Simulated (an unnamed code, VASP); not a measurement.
**Cross-check of Zr (linear Zr chain) between VASP and the unnamed code**

One calculation is typed for both programs; each brings its own data sets. How far apart do they land? The cell is taken from a series of runs on this material, whose earlier steps may have relaxed, scaled, displaced or heated it; both programs get it as it stands.

Calculated with the unnamed code; plane waves, with VASP 6.6.1 beside it; LDA.

### 1. Starting point

The cell holds 1 atom: 1 Zr. Cell: a = 7.500 Å, b = 7.500 Å, c = 3.194 Å, α = 90.0°, β = 90.0°, γ = 90.0°. Vacuum lies along a and b. The structure's axis is c.

### 2. The unnamed code: single point, LDA

The unnamed code runs on its default PAW (the set named soft_2) files.

A single point takes one fixed geometry, so differences don't come from the geometry; what else differs is listed under the comparison.

input.yaml reads:

```yaml
crystal:
  lattice:
    - [7.5, 0.0, 0.0]
    - [0.0, 7.5, 0.0]
    - [0.0, 0.0, 3.1940718221]
  atoms:
    - { symbol: Zr, position: [0.5, 0.5, 0.0], spin: 0.16 }
magnetization:
  spin_polarized: true
kpoints:
  mp_grid: { grid: [1, 1, 26] }
scf:
  occupations: { method: fermi_dirac, width: 0.05 }
hamiltonian:
  xc: lda
output:
  transmission:
    e_range: [-2, 2]
    de: 0.035
    kmesh: [1, 1]
    reduced_basis: true
    leads: [[0, 0]]
  stress: true
```

Started as:

```sh
$ dft run input.yaml --threads 4 --pin off --max-ram 8192MiB --backend cpu --events-out ev --progress --plain --runs-dir out
```

Numbers of over 12 decimals in the logs are rounded to 6 here.

Output:

```text
Engine: dft, x86_64-unknown-linux-gnu
Pseudopotentials: kind: paw
Pseudopotential: Zr, paw, valence charge 12, recommended cutoff 420 eV (normal), Zr.paw
Functional definition: SPW92
  exchange = slater_x
  correlation = pw_c
Crystal: 1 atoms, lattice volume = 179.667 Å³
Basis set: ecut = 420 eV, 3547 PW (Γ)
Bands: 11, of which v1, the nominal top of the filled ones, is band 6 counted from 1 (5 counted from 0)
Symmetry: 16 space group operations
Space group: P4/mmm (ITA 123), of the structure as read, at distance tolerance 5.6e-5 Å
Magnetic group: BNS 123.339 (UNI 999), of the structure as read, at distance tolerance 5.6e-5 Å
k-points: 14 of 26
Non-local potential: Zr, projectors of the file, l = 0: 3, l = 1: 2, l = 2: 2, l = 3: 2
PAW form: soft (Blöchl's): semilocal exchange-correlation on the pseudo side does not see the compensation charge
PAW frozen core: Zr, regenerated for the run's functional, and the local potential with it (the file was generated under x = pbe(κ = 0.804, μ = 0.219515), c = pbe(β = 0.066725))
PAW one-centre angular grid: Zr, 590 points (default); XC on 64 Gauss nodes
Initial density: superposition of atomic densities (neutral atoms: chi_scale 0, normalization atom)
Starting moments: Σ|m| = 0.16 μB on 1 of 1 site
Initial wavefunctions: pseudopotential atomic-orbital guess
Functional: x = slater, c = lda
SCF iter   1: F=—  HF=-4072.462301 eV  |F-HF|=—  |Δ(HF+E_count)|=         —  Δρ=1.12e-2 (↑1.10e-2 ↓1.12e-2)  dr2=1.68e0  dr2_m=5.15e-4  M=0.121 μB ∫|m|=0.121 μB  β_m=0.30  ethr=3.10e-3  ⟨swp⟩=4.6  Hψ=1664  notcnv=0
Mixer restart at iter 1: flushing history
preconditioner: auto → LDOS  [metal: Δε(μ)=0.008 eV  Ē_g=2.285 eV  σ=0.050 eV  W_gap=0.04  n_scr=12 (ndim 8)  ℏωp=5.5 eV  f_vac=0.510  D(μ)=4.39/eV (n_scr^D=22)]
spin=Collinear: LDOS preconditioning applied to the charge; magnetization (m = ρ↑ − ρ↓) channel mixes plain (no charge-response kernel on spin).
SCF iter   2: F=—  HF=-4072.393275 eV  |F-HF|=—  |Δ(HF+E_count)|=   6.90e-2  Δρ=7.22e-3 (↑6.79e-3 ↓7.22e-3)  dr2=7.50e-1  dr2_m=4.20e-4  M=0.196 μB ∫|m|=0.196 μB  β_m=0.56  ethr=3.10e-3  ⟨swp⟩=1.9  Hψ=589  notcnv=0
SCF iter   3: F=—  HF=-4072.329603 eV  |F-HF|=—  |Δ(HF+E_count)|=   6.37e-2  Δρ=3.88e-3 (↑3.88e-3 ↓3.52e-3)  dr2=3.80e-2  dr2_m=1.07e-2  M=0.552 μB ∫|m|=0.552 μB  β_m=0.78  ethr=3.10e-3  ⟨swp⟩=2.6  Hψ=562  notcnv=0
SCF iter   4: F=—  HF=-4072.358623 eV  |F-HF|=—  |Δ(HF+E_count)|=   2.90e-2  Δρ=1.63e-3 (↑1.63e-3 ↓1.37e-3)  dr2=2.68e-3  dr2_m=3.34e-3  M=0.933 μB ∫|m|=0.933 μB  β_m=0.89  ethr=3.17e-4  ⟨swp⟩=2.8  Hψ=586  notcnv=0
SCF iter   5: F=—  HF=-4072.368355 eV  |F-HF|=—  |Δ(HF+E_count)|=   9.73e-3  Δρ=2.13e-3 (↑2.13e-3 ↓1.90e-3)  dr2=4.63e-3  dr2_m=5.82e-3  M=1.257 μB ∫|m|=1.257 μB  β_m=0.89  ethr=2.24e-5  ⟨swp⟩=2.6  Hψ=502  notcnv=0
SCF iter   6: F=—  HF=-4072.394751 eV  |F-HF|=—  |Δ(HF+E_count)|=   2.64e-2  Δρ=2.87e-3 (↑2.85e-3 ↓2.87e-3)  dr2=8.11e-3  dr2_m=1.20e-2  M=2.287 μB ∫|m|=2.287 μB  β_m=0.61  ethr=2.24e-5  ⟨swp⟩=2.6  Hψ=664  notcnv=0
SCF iter   7: F=-4072.420156 eV  HF=-4072.421230 eV  |F-HF|=1.07e-3  |Δ(HF+E_count)|=   2.65e-2  Δρ=1.75e-3 (↑1.60e-3 ↓1.75e-3)  dr2=3.50e-3  dr2_m=3.81e-3  M=2.842 μB ∫|m|=2.842 μB  β_m=0.88  ethr=2.24e-5  ⟨swp⟩=2.8  Hψ=688  notcnv=0
SCF iter   8: F=-4072.389936 eV  HF=-4072.389968 eV  |F-HF|=3.14e-5  |Δ(HF+E_count)|=   3.13e-2  Δρ=2.72e-3 (↑2.72e-3 ↓2.69e-3)  dr2=3.74e-3  dr2_m=1.12e-2  M=2.129 μB ∫|m|=2.129 μB  β_m=0.88  ethr=2.24e-5  ⟨swp⟩=2.9  Hψ=723  notcnv=0  defer=1  recentre
SCF iter   9: F=-4072.420301 eV  HF=-4072.420377 eV  |F-HF|=7.56e-5  |Δ(HF+E_count)|=   3.04e-2  Δρ=1.19e-3 (↑1.06e-3 ↓1.19e-3)  dr2=1.33e-3  dr2_m=1.77e-3  M=2.811 μB ∫|m|=2.811 μB  β_m=0.94  ethr=2.24e-5  ⟨swp⟩=2.0  Hψ=656  notcnv=0  defer=1
SCF iter  10: F=-4072.420843 eV  HF=-4072.420774 eV  |F-HF|=6.86e-5  |Δ(HF+E_count)|=   3.98e-4  Δρ=3.81e-4 (↑2.72e-4 ↓3.81e-4)  dr2=7.97e-5  dr2_m=1.51e-4  M=2.827 μB ∫|m|=2.827 μB  β_m=0.97  ethr=1.11e-5  ⟨swp⟩=2.7  Hψ=516  notcnv=0  defer=1
SCF iter  11: F=-4072.420828 eV  HF=-4072.420873 eV  |F-HF|=4.52e-5  |Δ(HF+E_count)|=   9.90e-5  Δρ=4.81e-4 (↑4.75e-4 ↓4.81e-4)  dr2=1.37e-4  dr2_m=3.40e-4  M=2.842 μB ∫|m|=2.842 μB  β_m=0.97  ethr=6.64e-7  ⟨swp⟩=2.2  Hψ=529  notcnv=0  defer=1
SCF iter  12: F=-4072.420857 eV  HF=-4072.420868 eV  |F-HF|=1.10e-5  |Δ(HF+E_count)|=   5.48e-6  Δρ=3.35e-4 (↑3.35e-4 ↓3.30e-4)  dr2=7.24e-5  dr2_m=1.67e-4  M=2.840 μB ∫|m|=2.840 μB  β_m=0.91  ethr=6.64e-7  ⟨swp⟩=1.8  Hψ=402  notcnv=0  defer=1
SCF iter  13: F=-4072.420874 eV  HF=-4072.420880 eV  |F-HF|=5.94e-6  |Δ(HF+E_count)|=   1.24e-5  Δρ=2.23e-4 (↑2.14e-4 ↓2.23e-4)  dr2=3.93e-5  dr2_m=6.98e-5  M=2.831 μB ∫|m|=2.831 μB  β_m=0.69  ethr=6.03e-7  ⟨swp⟩=2.0  Hψ=488  notcnv=0  defer=1
SCF iter  14: F=-4072.420890 eV  HF=-4072.420891 eV  |F-HF|=6.94e-7  |Δ(HF+E_count)|=   1.07e-5  Δρ=7.11e-5 (↑6.91e-5 ↓7.11e-5)  dr2=4.04e-6  dr2_m=7.21e-6  M=2.834 μB ∫|m|=2.834 μB  β_m=0.78  ethr=3.28e-7  ⟨swp⟩=2.4  Hψ=435  notcnv=0  defer=1
SCF iter  15: F=-4072.420892 eV  HF=-4072.420892 eV  |F-HF|=9.22e-8  |Δ(HF+E_count)|=   9.07e-7  Δρ=2.78e-5 (↑2.69e-5 ↓2.78e-5)  dr2=6.16e-7  dr2_m=1.10e-6  M=2.834 μB ∫|m|=2.834 μB  β_m=0.60  ethr=3.37e-8  ⟨swp⟩=2.0  Hψ=417  notcnv=0  defer=1
SCF iter  16: F=-4072.420892 eV  HF=-4072.420892 eV  |F-HF|=3.24e-9  |Δ(HF+E_count)|=   1.81e-7  Δρ=3.73e-6 (↑3.70e-6 ↓3.73e-6)  dr2=1.30e-8  dr2_m=1.99e-8  M=2.835 μB ∫|m|=2.835 μB  β_m=0.58  ethr=5.13e-9  ⟨swp⟩=2.6  Hψ=488  notcnv=0  defer=1
SCF iter  17: F=-4072.420892 eV  HF=-4072.420892 eV  |F-HF|=3.55e-11  |Δ(HF+E_count)|=   1.99e-9  Δρ=2.02e-7 (↑1.73e-7 ↓2.02e-7)  dr2=3.82e-11  dr2_m=5.01e-11  M=2.835 μB ∫|m|=2.835 μB  β_m=0.60  ethr=1.09e-10  ⟨swp⟩=2.3  Hψ=494  notcnv=0  defer=1
SCF iter  18: F=-4072.420892 eV  HF=-4072.420892 eV  |F-HF|=8.64e-12  |Δ(HF+E_count)|=  4.18e-11  Δρ=5.33e-8 (↑5.33e-8 ↓4.12e-8)  dr2=4.63e-12  dr2_m=2.54e-12  M=2.835 μB ∫|m|=2.835 μB  ethr=1.00e-12  ⟨swp⟩=1.2  Hψ=871  notcnv=0
SCF 1 converged in 18 iterations: F = -4072.420892 eV  dr2 = 4.63e-12
  greatest PAW one-centre occupation: 0.999 electrons in one spin orbital (limit 2), on the Zr atom at site 0 (counted from 0), in its partial waves of l = 0
at 2 of the mixer's solves, the last at iteration 9, it left a direction of its history that read negative out of its fit and stepped the other way along it
transmission: 8 of 48 steps passed
transmission: 12 of 48 steps passed
[...]
transmission: 48 of 48 steps passed
SCF converged after 18 iterations
Magnetization: 2.8349 μB (7.4174 up, 4.5826 down)
Absolute magnetization: 2.8349 μB (∫|ρ↑−ρ↓|, with the PAW one-centre terms)
Spin contamination: 0.0019 ħ² per cell (⟨S²⟩ above its minimum at these occupations)
Per-site moments (μB) at R_I (Å): [(1.713963, 1.317555)]
Free energy (F): -4072.420892 eV
Harris-Foulkes:  -4072.420892 eV  (|F-HF|=8.64e-12)
Internal energy: -4072.393358 eV  (E = F + TS)
E sigma→0 (E₀):  -4072.407125 eV
Entropy (-TS):   -0.027534 eV (-27.534 meV/atom)
Fermi energy:    -1.249216 eV
--- Per-component energies (eV) ---
  E_band       = -283.687774
  E_kinetic    = 327.824387
  E_local      = -1792.240788  (includes V_loc(G=0)·N_el)
  E_nonlocal   = 88.079882
  E_hartree    = 680.382430
  E_xc         = -154.759329
  E_vxc        = -183.284165  (∫ρ·V_xc dr)
  E_paw        = -2850.159257  (= ΣΔE_a)
  E_vpaw       = -84.831980  (= ΣTr[D̂ρ^β])
  E_aug_tail   = 0.000024  (compensation charges beyond the density's cutoff)
  E_ewald      = -371.891108
  E_core_change = 0.370401  (= ΣΔE_core)
  E_smearing   = -0.027534  (= −TS)
  E_closure    = -0.000000  (closes the sum)
  Σ components = -4072.420892   (vs F -4072.420892, Δ=0.00e0)
--- Stress (GPa, compression-positive) ---
       -0.394027       0.000000       0.000000
        0.000000      -0.394027       0.000000
        0.000000       0.000000      -3.328636
  P = ⅓ Tr σ = -1.3722 GPa (-13.722 kbar)
--- Band table (eV; the first three rows and the last of 28) ---
  k-point 0 ↑: bands = [... 2 lower, -29.5274, -29.0666, -4.3380, -2.2138, -1.5976, -1.5028, 0.0183, 0.0183, ... 1 higher]
  k-point 1 ↑: bands = [... 2 lower, -29.5266, -29.0742, -4.2953, -2.1932, -1.5877, -1.4936, -0.0997, -0.0997, ... 1 higher]
  k-point 2 ↑: bands = [... 2 lower, -29.5243, -29.0967, -4.1690, -2.1312, -1.5584, -1.4666, -0.3375, -0.3375, ... 1 higher]
  k-point 13 ↓: bands = [... 2 lower, -28.3957, -28.3957, -1.0797, -1.0797, 0.3863, 0.5698, 0.5811, 1.3784, ... 1 higher]
--- Transmission ---
  basis      : 497 plane waves across, 4 finite elements along
  points     : 1, standing for a mesh of 1 x 1
  filling    : by the input's occupations and mesh, since the crystals that have channels conduct as metals do. If one of these is a semiconductor, that mesh has misplaced its level
  energies   : 115 from -2.000000 to 1.990000 eV about the Fermi level, 0.035000 eV apart; the leads are filled to 0.000000 eV, and channels, transmission and decay are at -0.005000 eV
  crystal 0  : Zr1, at the sites [0, 0], period 3.1941 Å: whole cells are its period
    offset         : up to 0.0000 Å between an atom of the period and one for which it stands
    filled         : 2.3 meV over the level at which it is neutral
    channels       : 6.000000e0 up, 1.000000e0 down
    conductance    : 4.8232e14 S/m² at 300 K; may be off by some 0.0 % by where its bands' edges are placed, 0.0 % from the distance to neutral
```

The job ended after 9.2 s (4 threads of Intel Xeon 6975P-C (Granite Rapids), shared host).

### 3. VASP: single point, LDA

The same cell, functional (in two slightly different forms), mesh and smearing now go to VASP, with its own data sets.

Lines of VASP's logs that name or quote its potential files are left out.

INCAR reads:

```
SYSTEM = Zr
PREC = Accurate
ENCUT = 500
EDIFF = 1E-06
NELM = 200
ISMEAR = -1
SIGMA = 0.05
LREAL = .FALSE.
ALGO = Normal
GGA = PW92
NBANDS = 13
ISPIN = 2
MAGMOM = 1.71
LASPH = .TRUE.
LMAXMIX = 4
LORBIT = 11
LWAVE = .FALSE.
LCHARG = .FALSE.
ISIF = 2
GGA_COMPAT = .FALSE.
```

POSCAR reads:

```
Zr
1.0
    7.5000000000      0.0000000000      0.0000000000
    0.0000000000      7.5000000000      0.0000000000
    0.0000000000      0.0000000000      3.1940718221
Zr
1
Direct
    0.5000000000      0.5000000000      0.0000000000
```

KPOINTS reads:

```
Automatic mesh
0
Gamma
1 1 26
0 0 0
```

The projector-augmented-wave data sets are Zr_sv (LDA family, release 64).

Started as:

```sh
$ mpirun -np 1 vasp_std
```

Output:

```text
[banner, memory and clock lines left out]
running    1 mpi-ranks, on    1 nodes
 distrk:  each k-point on    1 cores,    1 groups
 distr:  one band on    1 cores,    1 groups

 POSCAR found type information on POSCAR Zr
 POSCAR found :  1 types and       1 ions
|                                                                             |
|               ----> ADVICE to this user running VASP <----                  |
|                                                                             |
|     You enforced a specific xc type in the INCAR file but a different       |
|     [... a line on the potential file left out ...]
|     I HOPE YOU KNOW WHAT YOU ARE DOING!                                     |
|                                                                             |

 LDA part: xc-table for (Slater(with rela. corr.)+PW92), standard interpolation
 POSCAR, INCAR and KPOINTS ok, starting setup
 FFT: planning ... GRIDC
 FFT: planning ... GRID_SOFT
 FFT: planning ... GRID
 WAVECAR not read
 entering main loop
       N       E                     dE             d eps       ncg     rms          rms(c)
DAV:   1     0.453256504283E+02    0.45326E+02   -0.55236E+03  1040   0.617E+02
DAV:   2     0.991156038114E+00   -0.44334E+02   -0.42632E+02  1006   0.153E+02
DAV:   3    -0.440590490440E+01   -0.53971E+01   -0.51509E+01  1308   0.312E+01
DAV:   4    -0.454572955053E+01   -0.13982E+00   -0.13919E+00   959   0.586E+00
DAV:   5    -0.455038632273E+01   -0.46568E-02   -0.46560E-02  1051   0.802E-01    0.686E+00
DAV:   6    -0.418244778581E+01    0.36794E+00   -0.74102E-01   830   0.521E+00    0.285E+00
DAV:   7    -0.419568578343E+01   -0.13238E-01   -0.13618E-01   847   0.233E+00    0.138E+00
DAV:   8    -0.419667636548E+01   -0.99058E-03   -0.30429E-02   945   0.931E-01    0.758E-01
DAV:   9    -0.419935185924E+01   -0.26755E-02   -0.32823E-03   927   0.480E-01    0.463E-01
DAV:  10    -0.420325833873E+01   -0.39065E-02   -0.46438E-03   859   0.604E-01    0.213E-01
DAV:  11    -0.420633318485E+01   -0.30748E-02   -0.79103E-04  1033   0.237E-01    0.255E-01
DAV:  12    -0.420831919262E+01   -0.19860E-02   -0.31789E-04   937   0.129E-01    0.268E-01
DAV:  13    -0.420871335571E+01   -0.39416E-03   -0.24245E-05  1091   0.333E-02    0.269E-01
DAV:  14    -0.420460084534E+01    0.41125E-02   -0.16584E-03   862   0.287E-01    0.249E-01
[...]
DAV:  55    -0.425204638747E+01   -0.83782E-04   -0.24091E-05  1061   0.347E-02    0.190E-01
DAV:  56    -0.425174685573E+01    0.29953E-03   -0.30071E-05   874   0.459E-02    0.226E-01
DAV:  57    -0.425185789652E+01   -0.11104E-03   -0.30523E-05   895   0.415E-02    0.186E-01
DAV:  58    -0.425231658247E+01   -0.45869E-03   -0.17896E-04   910   0.109E-01    0.630E-02
DAV:  59    -0.425225162107E+01    0.64961E-04   -0.11041E-05   843   0.245E-02    0.811E-02
DAV:  60    -0.425224468560E+01    0.69355E-05   -0.65167E-07   631   0.677E-03    0.798E-02
DAV:  61    -0.425235223113E+01   -0.10755E-03   -0.35961E-05   895   0.509E-02    0.219E-02
DAV:  62    -0.425235216337E+01    0.67767E-07   -0.16636E-06   829   0.846E-03
   1 F= -.42523522E+01 E0= -.42385594E+01  d E =-.275855E-01  mag=     2.8352
```

Hardware: 1 MPI rank of Intel Xeon Platinum 8488C (Sapphire Rapids), shared host.

From OUTCAR (step 3):

```text
ion  position               nearest neighbor table
   1  0.500  0.500  0.000-

  LATTYP: Found a simple tetragonal cell.
 ALAT       =     7.5000000000
 C/A-ratio  =     0.4258762429

 Subroutine GETGRP returns: Found 16 space group operations
 (whereof 16 operations were pure point group operations)

The static configuration has the point symmetry D_4h.

 Found     14 irreducible k-points:

   k-points           NKPTS =     14   k-points in BZ     NKDIM =     14   number of bands    NBANDS=     13

   dimension x,y,z NGX =    56 NGY =   56 NGZ =   24
   dimension x,y,z NGXF=   112 NGYF=  112 NGZF=   48

   ENCUT  =  500.0 eV  36.75 Ry    6.06 a.u.  13.67 13.67  5.82*2*pi/ulx,y,z

   NELECT =      12.0000    total number of electrons

 k-points in reciprocal lattice and weights: Automatic mesh
   0.00000000  0.00000000  0.00000000       0.038
   0.00000000  0.00000000  0.03846154       0.077
   0.00000000  0.00000000  0.07692308       0.077
   0.00000000  0.00000000  0.11538462       0.077
   0.00000000  0.00000000  0.15384615       0.077
   0.00000000  0.00000000  0.19230769       0.077
   0.00000000  0.00000000  0.23076923       0.077
   0.00000000  0.00000000  0.26923077       0.077
   0.00000000  0.00000000  0.30769231       0.077
[...]
0.00000000  0.00000000  0.46153846       0.077
   0.00000000  0.00000000  0.50000000       0.038

 average (electrostatic) potential at core
       1 -86.2710

 E-fermi :  -1.8902

 spin component 1
 k-point     1 :       0.0000    0.0000    0.0000
  band No.  band energies     occupation
    ...
      4     -29.6608      1.00000
      5      -4.9651      1.00000
      6      -2.8523      1.00000
      7      -2.2405      0.99909
      8      -2.1456      0.99400
      9      -0.6165      0.00000
     10      -0.6165      0.00000
     11      -0.1043      0.00000
     12      -0.1043      0.00000
     13       1.3880      0.00000

 k-point     2 :       0.0000    0.0000    0.0385
  band No.  band energies     occupation
    ...
      4     -29.6684      1.00000
      5      -4.9224      1.00000
      6      -2.8317      1.00000
      7      -2.2306      0.99890
      8      -2.1365      0.99281
      9      -0.7358      0.00000
     10      -0.7358      0.00000
     11       0.0026      0.00000
     12       0.0026      0.00000
     13       1.4066      0.00000

 k-point     3 :       0.0000    0.0000    0.0769
  band No.  band energies     occupation
    ...
      4     -29.6910      1.00000
      5      -4.7959      1.00000
      6      -2.7698      1.00000
      7      -2.2013      0.99802
      8      -2.1095      0.98771
      9      -0.9746      0.00000
     10      -0.9746      0.00000
     11       0.2081      0.00000
     12       0.2081      0.00000
     13       1.4625      0.00000

 k-point     4 :       0.0000    0.0000    0.1154
  band No.  band energies     occupation
    ...
      4     -29.7270      1.00000
      5      -4.5900      1.00000
      6      -2.6663      1.00000
      7      -2.1537      0.99489
      8      -2.0656      0.97095
      9      -1.2477      0.00000
     10      -1.2477      0.00000
     11       0.4365      0.00000
     12       0.4365      0.00000
     13       1.5554      0.00000

 k-point     5 :       0.0000    0.0000    0.1538
  band No.  band energies     occupation
    ...
      4     -29.7741      1.00000
      5      -4.3124      1.00000
      6      -2.5210      1.00000
      7      -2.0898      0.98190
      8      -2.0067      0.91138
      9      -1.5306      0.00075
     10      -1.5306      0.00075
     11       0.6769      0.00000
     12       0.6769      0.00000
     13       1.6852      0.00000

 k-point     6 :       0.0000    0.0000    0.1923
  band No.  band energies     occupation
    ...
      4     -29.8293      1.00000
      5      -3.9744      1.00000
      6      -2.3333      0.99986
      7      -2.0123      0.92005
      8      -1.9352      0.71128
      9      -1.8106      0.16911
     10      -1.8106      0.16911
     11       0.9304      0.00000
     12       0.9304      0.00000
     13       1.8519      0.00000

  Total       -0.4771882     -0.4771882     -3.7170682     -0.0000000      0.0000000     -0.0000000
  in kB       -4.2553279     -4.2553279    -33.1469752     -0.0000000      0.0000000     -0.0000000
  external PRESSURE =     -13.8858770 kB  Pullay stress =       0.0000000 kB

  energy-cutoff  :      500.00
  volume of cell :      179.67
      direct lattice vectors                 reciprocal lattice vectors
     7.500000000  0.000000000  0.000000000     0.133333333  0.000000000  0.000000000
     0.000000000  7.500000000  0.000000000     0.000000000  0.133333333  0.000000000
     0.000000000  0.000000000  3.194071822     0.000000000  0.000000000  0.313079998

 POSITION                                       TOTAL-FORCE (eV/Angst)
 -----------------------------------------------------------------------------------
      3.75000      3.75000      0.00000         0.000000      0.000000      0.000000
 -----------------------------------------------------------------------------------
    total drift:                                0.000000      0.000000      0.000000

  FREE ENERGIE OF THE ION-ELECTRON SYSTEM (eV)
  ---------------------------------------------------
  free  energy   TOTEN  =        -4.2523521634 eV

  energy  without entropy=       -4.2247667077  energy(sigma->0) =       -4.23855944

 total charge
# of ion       s       p       d       tot
------------------------------------------
    1        2.231   5.880   1.632   9.743

 magnetization (x)
# of ion       s       p       d       tot
------------------------------------------
    1        0.052   0.015   1.525   1.591

[... 6 further parts left out ...]
```

### 4. Side by side

Known differences besides the potentials themselves: VASP starts from the moments at which the unnamed code ended; the cutoff is 420 eV in the unnamed code and 500 eV in VASP; VASP's log shows a relativistic correction to its local exchange, the unnamed code's none; site moments are counted in spheres of each program's own size. Total energies have different zeros and are not compared.

The two programs side by side:

| quantity | unnamed code | VASP | difference |
| --- | --- | --- | --- |
| pressure (GPa) | -1.37 | -1.39 | +0.02 |
| total moment (μB) | 2.83 | 2.84 | 0.00 |
| moment on Zr1 (μB) | 1.71 | 1.59 | +0.12 |

VASP's last cycles still show a density residual of 2e-03, so its state may not be settled.

### 5. Outcome

```
difference in total moment (single point, LDA) : -3.2e-4 μB
```

In words: The difference in total moment is -3.2e-4 μB (single point, LDA). How closely two codes agree says nothing of how well the functional describes the real material.

[Lines on the potential files, build, host, timing and source positions are cut from VASP's logs without a mark.]

[Logs are printed without paths, hosts, clocks, repeated set-up lines and the standing remarks that a program may print on its own settings, such as how far it seeks lower states.]

[Hosts, paths, dates, database ids (printed as entryN), source tags and the programs' standing remarks are cut or masked in the printed files.]

[VASP runs that did not converge can be left out without a line of their own.]
